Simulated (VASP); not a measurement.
Here is the system:

```yaml
crystal:
  lattice:
    - [1.92249, -3.32985, 0.00000]
    - [1.92249, 3.32985, 0.00000]
    - [0.00000, 0.00000, 6.29915]
  atoms:
    - { symbol: Zn, position: [0.66667, 0.33333, 0.50012] }
    - { symbol: Zn, position: [0.33333, 0.66667, 0.00012] }
    - { symbol: S, position: [0.66667, 0.33333, 0.87488] }
    - { symbol: S, position: [0.33333, 0.66667, 0.37488] }
```

Calculation: PBE GGA, VASP's PBE PAW potentials (set 64) (plane waves; VASP 6.6.1). Numerical set-up: 480 eV cut-off, 12×12×6 Γ-centred mesh, Gaussian smearing of 0.050 eV, potentials Zn S.

Each row applies one change to this cell, which was relaxed at other settings and keeps the small stress of the first row; at a fixed cut-off the stress holds a Pulay part, so it need not integrate to ΔE exactly. Stress is in GPa, positive when the cell is compressed; gaps are those on the k-mesh, and 0.00 means metallic.

| change | ΔE (meV/atom) | σxx | σyy | σzz | largest shear component, with its sign (GPa) | gap (eV) |
|---|---|---|---|---|---|---|
| none | 0.0 | 0.18 | 0.18 | 0.26 | 0.00 | 2.09 |
| shear strain γ_xy = +0.5 % with the ions relaxed | 0.1 | 0.16 | 0.17 | 0.27 | -0.17 | 2.08 |
| shear strain γ_xy = -0.5 % with the ions relaxed | 0.1 | 0.16 | 0.17 | 0.27 | 0.17 | 2.08 |
| shear strain γ_xy = +1.0 % with the ions relaxed | 0.2 | 0.16 | 0.17 | 0.27 | -0.33 | 2.07 |
| shear strain γ_xy = -1.0 % with the ions relaxed | 0.2 | 0.16 | 0.17 | 0.27 | 0.33 | 2.07 |
| shear strain γ_xy = +1.5 % with the ions relaxed | 0.4 | 0.16 | 0.18 | 0.27 | -0.49 | 2.06 |
| shear strain γ_xy = -1.5 % with the ions relaxed | 0.4 | 0.16 | 0.18 | 0.27 | 0.49 | 2.06 |
| shear strain γ_xy = +2.0 % with the ions relaxed | 0.8 | 0.15 | 0.18 | 0.26 | -0.64 | 2.05 |
| shear strain γ_xy = -2.0 % with the ions relaxed | 0.8 | 0.15 | 0.18 | 0.26 | 0.64 | 2.05 |
| shear strain γ_xy = +2.5 % with the ions relaxed | 1.3 | 0.14 | 0.19 | 0.26 | -0.80 | 2.03 |
| shear strain γ_xy = -2.5 % with the ions relaxed | 1.3 | 0.14 | 0.19 | 0.26 | 0.80 | 2.03 |
| shear strain γ_xy = +3.0 % with the ions relaxed | 1.8 | 0.13 | 0.20 | 0.26 | -0.95 | 2.02 |
| shear strain γ_xy = -3.0 % with the ions relaxed | 1.8 | 0.13 | 0.20 | 0.26 | 0.95 | 2.02 |

Failed runs are left out, and for metals the shear rows, which the mesh's noise covers.

The compound is ZnS in the wurtzite structure, the high-temperature form.
